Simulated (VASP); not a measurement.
Wanted: the native input for a VASP 6.6.1 run.

```yaml
Task: single point
Functional: PBE
Potentials_or_basis: VASP PAW PBE potentials, release 64 (Al, Ga_d, P)
Cutoff: 520 eV
k_mesh: 6 × 6 × 1
Occupations: gaussian, width 0.1 eV
Spin: no spin polarisation
Dipole_correction: no
Further_INCAR_settings: ALGO = Normal; EDIFF = 1e-06; NBANDS = 41
```

The structure of Al5GaP6 lies in POSCAR:

```
Al5GaP6
1.0
    3.8875402413     -0.0000165994     -0.0002542259
   -1.9437822936      3.3668140071      0.0004092848
   -0.0014155646      0.0016956023     19.1539526693
Al Ga P
5 1 6
Direct
    0.6665760999      0.3331657410      0.1662683549
    0.6666171085      0.3332144301      0.4999062766
    0.6666616148      0.3333189516      0.8331951978
    0.3333633124      0.6666976852      0.9997716639
    0.3334793289      0.6668304104      0.6665786127
    0.3333170703      0.6666822205      0.3334971150
    0.6666260527      0.3333381701      0.2911753133
    0.6667997644      0.3335157972      0.6248291962
    0.6666888900      0.3333767609      0.9580846292
    0.3332510738      0.6665521435      0.1246924015
    0.3332892851      0.6666020977      0.4585082067
    0.3333303993      0.6667055919      0.7914920321
```

One way to write it, as run:

INCAR

```
SYSTEM = Al5GaP6
PREC = Accurate ; ENCUT = 520
EDIFF = 1E-6 ; ISMEAR = 0
SIGMA = 0.1 ; LREAL = .FALSE.
LASPH = .TRUE. ; NELM = 100
ALGO = Normal ; ISIF = 2
LWAVE = .FALSE. ; LCHARG = .TRUE.
GGA = PE ; LELF = .TRUE.
LVHAR = .TRUE. ; NBANDS = 41
```

KPOINTS

```
regular mesh
0
G
  6 6 1
  0 0 0
```

Potentials or basis: VASP PAW PBE potentials, release 64 (Al, Ga_d, P).

Command:

```console
$ cat potpaw_PBE.64/Al/POTCAR potpaw_PBE.64/Ga_d/POTCAR potpaw_PBE.64/P/POTCAR > POTCAR
$ mpirun -np 1 vasp_std > vasp.out
```

It gave:

| Quantity | Value |
| --- | --- |
| Pressure | -0.1 GPa |
| Largest force | 0.011 eV/Å |
| Band gap on the k mesh | 1.71 eV (least direct gap 1.90 eV) |

Run time: 2.7 min on 1 thread of Intel(R) Xeon(R) Platinum 8488C (Sapphire Rapids), with other jobs on the host, peak memory 0.45 GiB.
